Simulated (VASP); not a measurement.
VASP input:

INCAR:
```
SYSTEM = InAs
PREC = Accurate
ENCUT = 400
EDIFF = 1E-6
NELM = 100
ALGO = Normal
LREAL = .FALSE.
LASPH = .TRUE.
ISMEAR = 0
SIGMA = 0.05
GGA = PE
LMAXMIX = 4
LWAVE = .FALSE.
LCHARG = .FALSE.
ISIF = 2
```

### KPOINTS
```
Automatic mesh
0
Gamma
6 6 6
0 0 0
```

File POSCAR:
```
InAs
1
    0.0000000000     3.0300447716     3.0300049815
    3.0299531865     0.0000000000     3.0299644539
    3.0299611307     3.0300140997     0.0000000000
In As
1 1
Direct
  0.0000000000   0.0000000000   0.0000000000
  0.2500000000   0.2500000000   0.2500000000
```

POTCAR, in this order: In_d As (PBE.64 set). Program: vasp_std.

Question: One choice in this input is risky. Which, and does it do harm here?

Answer: The risk: the lattice vectors carry noise near SYMPREC. Here it harms the cost, not the result: VASP finds only 2 symmetry operations instead of 24, and so needs 68 irreducible k-points instead of 16. The run (PBE GGA, plane waves, VASP's PBE PAW potentials (set 64)) still converges to practically the same energy and pressure as with exact fcc vectors.
File OSZICAR:
```
       N       E                     dE             d eps       ncg     rms          rms(c)
DAV:   1     0.106798590278E+03    0.10680E+03   -0.74143E+03  1768   0.124E+03
DAV:   2    -0.309386991462E+00   -0.10711E+03   -0.10426E+03  1853   0.297E+02
DAV:   3    -0.774347136342E+01   -0.74341E+01   -0.73690E+01  2283   0.860E+01
DAV:   4    -0.793322033335E+01   -0.18975E+00   -0.18965E+00  2103   0.157E+01
DAV:   5    -0.794037573152E+01   -0.71554E-02   -0.71551E-02  2440   0.257E+00    0.451E+00
DAV:   6    -0.768474714453E+01    0.25563E+00   -0.46451E-01  2633   0.126E+01    0.254E+00
DAV:   7    -0.766071854485E+01    0.24029E-01   -0.14566E-01  2514   0.368E+00    0.723E-01
DAV:   8    -0.766168858311E+01   -0.97004E-03   -0.13648E-02  2106   0.169E+00    0.214E-01
DAV:   9    -0.766236029976E+01   -0.67172E-03   -0.12567E-03  2132   0.414E-01    0.124E-01
DAV:  10    -0.766249266872E+01   -0.13237E-03   -0.19419E-04  2309   0.205E-01    0.789E-02
DAV:  11    -0.766253284380E+01   -0.40175E-04   -0.15419E-04  1883   0.150E-01    0.664E-02
DAV:  12    -0.766253613069E+01   -0.32869E-05   -0.12869E-05  1931   0.299E-02    0.141E-02
DAV:  13    -0.766253636211E+01   -0.23142E-06   -0.24926E-06  2118   0.115E-02
   1 F= -.76625364E+01 E0= -.76623578E+01  d E =-.357088E-03
```

The compound is InAs in the zinc blende structure. The cell was not relaxed at this level.
